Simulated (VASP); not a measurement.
Computed with PBE GGA, VASP's PBE PAW potentials (set 64) (plane waves; VASP).

A VASP calculation is set up with these files.

### POSCAR
```
Cu16HO
1
    5.1357214723     0.0000000000     0.0000000000
    2.5678602332     4.4476652414     0.0000000000
    0.0000000000     0.0000000000    20.3733409520
Cu O H
16 1 1
Direct
  0.0000000000   0.0000000000   0.3477354419
  0.5001799931   0.9996400136   0.3476891198
  0.9996400136   0.5001799931   0.3476891198
  0.5001799931   0.5001799931   0.3476891198
  0.1664806937   0.1664806937   0.4497007660
  0.6670396124   0.1664806937   0.4497007660
  0.1664806937   0.6670396124   0.4497007660
  0.6666670000   0.6666670000   0.4501581824
  0.8349233600   0.3301522800   0.5521243864
  0.3333330000   0.3333330000   0.5512367543
  0.8349233600   0.8349233600   0.5521243864
  0.3301522800   0.8349233600   0.5521243864
  0.0000000000   0.0000000000   0.6571703370
  0.4999973285   0.0000053429   0.6518794216
  0.0000053429   0.4999973285   0.6518794216
  0.4999973285   0.4999973285   0.6518794216
  0.0000000000   0.0000000000   0.7473648549
  0.0000000000   0.0000000000   0.7948053484
```

**KPOINTS**
```
kpoints
0
Gamma
 6 6 1
0 0 0
```

INCAR:
```
ALGO=Normal
DIPOL=0.5 0.5 0.5
EDIFF=1E-6
ENCUT=400
GGA=PE
IDIPOL=3
ISMEAR=1
LASPH=.TRUE.
LCHARG=.FALSE.
LDIPOL=.TRUE.
LMAXMIX=4
LORBIT=11
LREAL=.FALSE.
LVHAR=.TRUE.
LWAVE=.FALSE.
NELM=100
NELMIN=4
PREC=Normal
SIGMA=0.1
SYSTEM=Cu16HO
```

POTCAR, in this order: Cu O H (PBE.64 set). Program: vasp_std. Read from the step before: WAVECAR.

### Question
Estimate the energy per atom (σ→0), band gap (on the k-mesh).

### Answer

| Property | Value |
|---|---|
| energy per atom (σ→0) | -3.654 eV/atom |
| band gap (on the k-mesh) | none (metal, semimetal or under 0.01 eV) |

OSZICAR:
```
...
DAV:   1    -0.657767038524E+02   -0.65777E+02   -0.94905E-03  2263   0.196E+00    0.161E-01
DAV:   2    -0.657967567267E+02   -0.20053E-01   -0.22590E-01  1956   0.972E+00    0.762E-01
DAV:   3    -0.657751839387E+02    0.21573E-01   -0.14298E-01  1911   0.748E+00    0.223E-02
DAV:   4    -0.657753825122E+02   -0.19857E-03   -0.41791E-04  1884   0.302E-01    0.154E-02
DAV:   5    -0.657753989984E+02   -0.16486E-04   -0.11441E-04  1724   0.132E-01    0.647E-03
DAV:   6    -0.657753998952E+02   -0.89678E-06   -0.11199E-05  1660   0.413E-02    0.365E-03
DAV:   7    -0.657753996726E+02    0.22256E-06   -0.20389E-06  1007   0.248E-02
   1 F= -.65775400E+02 E0= -.65769729E+02  d E =-.170131E-01
```

The cell is a thin slab with vacuum, built from Cu (fcc): (111) face, OH adsorbed upright on top of a Cu atom. Symmetry holds it upright there; this isn't the most stable geometry of OH on this face.
